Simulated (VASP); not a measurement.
# LiV2 (LiV2 in the C11b ordering) (I4/mmm) in VASP: a series of runs, part 3 of 3

VASP 6.6.1.

## 4. Relaxation of cell and atoms, LDA

This run uses another cell than the first one, of 16.27 Å³/atom, 1.230 times its volume.

Input file INCAR:

```
SYSTEM = LiV2
ALGO = Normal
EDIFF = 1E-6
EDIFFG = -0.05
ENCUT = 600
IBRION = 2
ISIF = 3
ISMEAR = 0
LASPH = .True.
LCHARG = .False.
LREAL = .False.
LWAVE = .False.
NELM = 80
NSW = 100
PREC = Accurate
SIGMA = 0.1
```

Input file KPOINTS:

```
k-points
0
Gamma
  6 6 6
  0 0 0
```

Input file POSCAR:

```
LiV2
1.0
    3.1923000000      0.0000000000      0.0000000000
    0.0000000000      3.1923000000      0.0000000000
    1.5961500000      1.5961500000      4.7884400000
Li V
1 2
Direct
    0.0000000000      0.0000000000      0.0000000000
    0.6666666700      0.6666666700      0.6666666700
    0.3333333300      0.3333333300      0.3333333300
```

Potentials or basis: VASP PAW LDA potentials, release 64 (Li_sv, V_sv).

On the command line:

```bash
$ cat potpaw_LDA.64/Li_sv/POTCAR potpaw_LDA.64/V_sv/POTCAR > POTCAR
$ mpirun -np 1 vasp_std > vasp.out
```

OUTCAR:

```text
SYSTEM = LiV2
   EDIFF = 1E-6
   EDIFFG = -0.05
   ENCUT = 600
   IBRION = 2
   ISIF = 3
   ISMEAR = 0
   LASPH = .True.
   LREAL = .False.
   NELM = 80
   NSW = 100
   PREC = Accurate

 ion  position               nearest neighbor table
   1  0.000  0.000  0.000-
   2  0.667  0.667  0.667-   3 2.76   3 2.76   3 2.76   3 2.76
   3  0.333  0.333  0.333-   2 2.76   2 2.76   2 2.76   2 2.76

  LATTYP: Found a body centered tetragonal cell.
 ALAT       =     3.1923000000
 C/A-ratio  =     2.9999937349

  Lattice vectors:

 A1 = (   1.5961500000,  -1.5961500000,  -4.7884400000)
 A2 = (  -1.5961500000,   1.5961500000,  -4.7884400000)
 A3 = (   1.5961500000,   1.5961500000,   4.7884400000)

Analysis of symmetry for initial positions (statically):
=====================================================================
 Subroutine PRICEL returns:
 Original cell was already a primitive cell.

 Routine SETGRP: Setting up the symmetry group for a
 body centered tetragonal supercell.

 Subroutine GETGRP returns: Found 16 space group operations
 (whereof 16 operations were pure point group operations)
 out of a pool of 16 trial point group operations.

The static configuration has the point symmetry D_4h.

Analysis of symmetry for dynamics (positions and initial velocities):
=====================================================================
 Subroutine PRICEL returns:
 Original cell was already a primitive cell.

 Routine SETGRP: Setting up the symmetry group for a
 body centered tetragonal supercell.

 Subroutine GETGRP returns: Found 16 space group operations
 (whereof 16 operations were pure point group operations)
 out of a pool of 16 trial point group operations.

The dynamic configuration has the point symmetry D_4h.

 Subroutine INISYM returns: Found 16 space group operations
 (whereof 16 operations are pure point group operations),
 and found     1 'primitive' translations
[... 134 lines left out ...]
 NGX is ok and might be reduce to    28
   NGX = 13   NGY = 13   NGZ = 21

--------------------------------------- Ionic step        1  -------------------------------------------

 number of electron      29.0000002 magnetization

 Free energy of the ion-electron system (eV)
  ---------------------------------------------------
  ext. energy  EPLUGINS =         0.00000000
  ---------------------------------------------------
  free energy    TOTEN  =       -19.26178133 eV

  energy without entropy =      -19.23060560  energy(sigma->0) =      -19.24619347

------------------------ aborting loop because EDIFF is reached ----------------------------------------

  FORCE on cell =-STRESS in cart. coord.  units (eV):
  Direction    XX          YY          ZZ          XY          YZ          ZX
  --------------------------------------------------------------------------------------
  -------------------------------------------------------------------------------------
  Total       -5.7946615     -5.7946615     -7.1530936      0.0000000      0.0000000     -0.0000000
  in kB     -190.2554961   -190.2554961   -234.8567481      0.0000000      0.0000000     -0.0000000
  external PRESSURE =    -205.1225801 kB  Pullay stress =       0.0000000 kB
[... 92 lines left out ...]
  FREE ENERGIE OF THE ION-ELECTRON SYSTEM (eV)
  ---------------------------------------------------
  free  energy   TOTEN  =       -20.3526431721 eV

  energy  without entropy=      -20.3351629871  energy(sigma->0) =      -20.34390308

[... ionic steps 4 to 12 ...]

--------------------------------------- Ionic step       13  -------------------------------------------

 number of electron      28.9999999 magnetization

------------------------ aborting loop because EDIFF is reached ----------------------------------------
[... 69 lines left out ...]
--------------------------------------- Ionic step       15  -------------------------------------------

 number of electron      29.0000003 magnetization

 Free energy of the ion-electron system (eV)
  ---------------------------------------------------
  ext. energy  EPLUGINS =         0.00000000
  ---------------------------------------------------
  free energy    TOTEN  =       -20.46112008 eV

  energy without entropy =      -20.44602084  energy(sigma->0) =      -20.45357046

 E-fermi :   7.1104     XC(G=0): -11.7566

 val. band max:        7.1098597694   @ k =   0.3333   0.0000   0.0000
 cond. band min:       7.1422606637   @ k =   0.3333   0.0000   0.1667
 fundamental gap:      0.0324008943
 Fermi energy:         7.1103737878

 k-point     1 :       0.0000    0.0000    0.0000
  band No.  band energies     occupation
      1     -55.8575      2.00000
      2     -55.4463      2.00000
      3     -36.6093      2.00000
      4     -30.2175      2.00000
      5     -30.2175      2.00000
      6     -30.1875      2.00000
[... 481 lines left out ...]
      5     -30.3194      2.00000
      6     -30.1118      2.00000
[... 10 lines left out ...]
     17       8.0179      0.00000
     18       9.4218      0.00000

 [... further k-points ...]
[... 5 lines left out ...]
  --------------------------------------------------------------------------------------
  -------------------------------------------------------------------------------------
  Total        0.0047361      0.0047361      0.0646850      0.0000000      0.0000000     -0.0000000
  in kB        0.1930800      0.1930800      2.6370495      0.0000000      0.0000000     -0.0000000
  external PRESSURE =       1.0077365 kB  Pullay stress =       0.0000000 kB
[... 18 lines left out ...]
  FREE ENERGIE OF THE ION-ELECTRON SYSTEM (eV)
  ---------------------------------------------------
  free  energy   TOTEN  =       -20.4611200819 eV

  energy  without entropy=      -20.4460208412  energy(sigma->0) =      -20.45357046

 reached required accuracy - stopping structural energy minimisation
```

OSZICAR:

```text
N       E                     dE             d eps       ncg     rms          rms(c)
DAV:   1     0.396116528993E+03    0.39612E+03   -0.17691E+04  1080   0.187E+03
DAV:   2    -0.637903728921E+01   -0.40250E+03   -0.39986E+03  1088   0.586E+02
DAV:   3    -0.234222027400E+02   -0.17043E+02   -0.16210E+02  1502   0.127E+02
[... 137 lines left out ...]
DAV:   3    -0.204612836875E+02    0.81550E-03   -0.51080E-03  1232   0.618E-01    0.128E-01
DAV:   4    -0.204611325122E+02    0.15118E-03   -0.42249E-04  1512   0.195E-01    0.644E-02
DAV:   5    -0.204611205117E+02    0.12001E-04   -0.64833E-05  1542   0.835E-02    0.132E-02
DAV:   6    -0.204611201038E+02    0.40789E-06   -0.11840E-05  1158   0.316E-02    0.363E-03
DAV:   7    -0.204611200819E+02    0.21993E-07   -0.64395E-07   602   0.101E-02
  15 F= -.20461120E+02 E0= -.20453570E+02  d E =-.175688E-02
```

Wall time 2.5 min (1 thread of Intel Xeon Platinum 8488C (Sapphire Rapids), shared host); peak memory 0.18 GiB.

Results:

- Free energy: -20.4611 eV
- Relaxed volume: 13.10 Å³/atom
- Relaxed cell: a = 3.007 Å, b = 3.007 Å, c = 4.839 Å, α = 71.90°, β = 71.90°, γ = 90.00°
- Space group after relaxing (to 0.05 Å): I4/mmm (No. 139)
- Energy gained by relaxing: 399.8 meV/atom
- Ionic steps: 15
- Pressure after relaxing: 0.1 GPa
- Largest force after relaxing: 0.030 eV/Å

Forces in eV/Å, atoms in the order of the input:
```
Li   0.000  0.000  0.000
V    0.000  0.000  0.030
V    0.000  0.000 -0.030
```

Stress tensor (GPa, compression positive):
```
0.02 0.00 0.00
0.00 0.02 0.00
0.00 0.00 0.26
```

The path:
```
step  energy change (eV)  largest force (eV/Å)  pressure (GPa)  volume (Å³)
   1              0.0000                1.7814          -20.51        48.80
   2             -1.0443                0.1910            9.69        35.51
   3             -1.0909                0.5828            1.79        37.29
   4             -1.1513                0.4815            1.49        37.64
   5             -1.1475                0.4427            1.03        38.36
   6             -1.1825                0.1723            1.17        37.98
   7             -1.1830                0.0808            1.08        38.04
   8             -1.1830                0.1045            1.12        38.02
   9             -1.1886                0.1299           -0.28        38.63
  10             -1.1897                0.1385           -1.46        39.18
  11             -1.1925                0.0956           -1.34        39.27
  12             -1.1972                0.0446           -0.82        39.52
  13             -1.1976                0.0886           -0.60        39.60
  14             -1.1988                0.0605           -0.27        39.45
  15             -1.1993                0.0301            0.10        39.30
```

Final structure:
```xyz
3
Lattice="3.0066 0.0000 0.0000 0.0000 3.0066 0.0000 1.5033 1.5033 4.3474" Properties=species:S:1:pos:R:3 pbc="T T T"
Li    0.0000    0.0000    0.0000
V     3.0066    3.0066    2.7315
V     1.5033    1.5033    1.6160
```

Levels at points of the mesh, in eV from the Fermi level:
| k point | band 11 | band 12 | band 13 | band 14 | band 15 | band 16 | band 17 | band 18 |
| --- | --- | --- | --- | --- | --- | --- | --- | --- |
| (0.00, 0.00, 0.00) | -2.67 | -2.26 | -0.44 | 0.20 | 1.00 | 1.00 | 1.38 | 1.71 |
| (0.50, 0.00, 0.00) | -2.41 | -1.34 | -1.20 | -0.57 | -0.57 | 0.96 | 2.18 | 2.73 |
| (0.50, 0.50, 0.00) | -1.72 | -1.16 | -0.79 | -0.34 | 0.79 | 1.03 | 1.14 | 2.19 |
| (0.00, 0.00, 0.50) | -3.07 | -2.78 | -1.19 | 0.22 | 0.73 | 0.73 | 1.97 | 1.98 |

Caveat: the cutoff is under 1.25 times the usual one of these potentials, so pressure, stress and relaxed cells hold a basis-set (Pulay) error; the volume moved by over 15 % at a fixed basis, so the end points are rough; the relaxation stopped at a loose force limit of 0.05 eV/Å, so its end isn't a converged minimum.

## 5. Overview

| task | cell | cutoff (eV) | gap on the mesh (eV) | largest force (eV/Å) |
| --- | --- | --- | --- | --- |
| single point | a = 2.999, b = 2.999, c = 4.896 Å, angles 72.2, 72.2, 90.0°, 3 atoms | 520 | none | 0.07 |
| single point | a = 3.192, b = 3.192, c = 5.294 Å, angles 72.5, 72.5, 90.0°, 3 atoms | 520 | none | 1.78 |
| relaxation of cell and atoms | relaxed from a = 3.192, b = 3.192, c = 5.294 Å, angles 72.5, 72.5, 90.0°, 3 atoms | 600 | none | 0.03 |

Alike in all rows: level LDA; potentials or basis VASP PAW LDA potentials, release 64 (Li_sv, V_sv); no spin polarisation; k mesh 6 × 6 × 6; smearing gaussian 0.1 eV.

Caveats: some runs use coarse meshes; the cutoff is under 1.25 times the usual one of these potentials, so pressure, stress and relaxed cells hold a basis-set (Pulay) error; forces of over 1 eV/Å act on the atoms, so gaps and moduli don't describe the material at rest (some runs); the volume moved by over 15 % at a fixed basis, so the end points are rough (some runs); the relaxation stopped at a loose force limit of 0.05 eV/Å, so its end isn't a converged minimum (some runs).

Absolute energies hang on the potentials; compare differences alone.
